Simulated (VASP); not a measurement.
Here is the system:

```
Ir
1.0
    5.47559     0.00000     0.00000
    0.00000     5.47559     0.00000
    0.00000     0.00000    19.92379
Ir
16
Direct
  0.25000   0.25000   0.35425
  0.75000   0.25000   0.35425
  0.25000   0.75000   0.35425
  0.75000   0.75000   0.35425
  0.00000   0.00000   0.45142
  0.50000   0.00000   0.45142
  0.00000   0.50000   0.45142
  0.50000   0.50000   0.45142
  0.25000   0.25000   0.54858
  0.75000   0.25000   0.54858
  0.25000   0.75000   0.54858
  0.75000   0.75000   0.54858
  0.00000   0.00000   0.64575
  0.50000   0.00000   0.64575
  0.00000   0.50000   0.64575
  0.50000   0.50000   0.64575
```

Calculation: PBE GGA, VASP's PBE PAW potentials (set 64) (plane waves; VASP). Numerical set-up: PREC = Normal, EDIFF = 1E-5, 400 eV cut-off, 5×5×1 Γ-centred mesh, first-order Methfessel-Paxton smearing of 0.10 eV, potentials Ir.

Q: The ions are relaxed. Give the cell that the relaxation ends in.

A: 
```
Ir
1.0
    5.47559     0.00000     0.00000
    0.00000     5.47559     0.00000
    0.00000     0.00000    19.92379
Ir
16
Direct
  0.25000   0.25000   0.35820
  0.75000   0.25000   0.35820
  0.25000   0.75000   0.35820
  0.75000   0.75000   0.35820
  0.00000   0.00000   0.44998
  0.50000   0.00000   0.44998
  0.00000   0.50000   0.44998
  0.50000   0.50000   0.44998
  0.25000   0.25000   0.55002
  0.75000   0.25000   0.55002
  0.25000   0.75000   0.55002
  0.75000   0.75000   0.55002
  0.00000   0.00000   0.64180
  0.50000   0.00000   0.64180
  0.00000   0.50000   0.64180
  0.50000   0.50000   0.64180
```

Q: How much energy does the relaxation gain?

A: The energy (σ→0) changes by -21.2 meV/atom, in 6 ionic steps.

The cell is a thin slab with vacuum, built from Ir (fcc): (100) face.
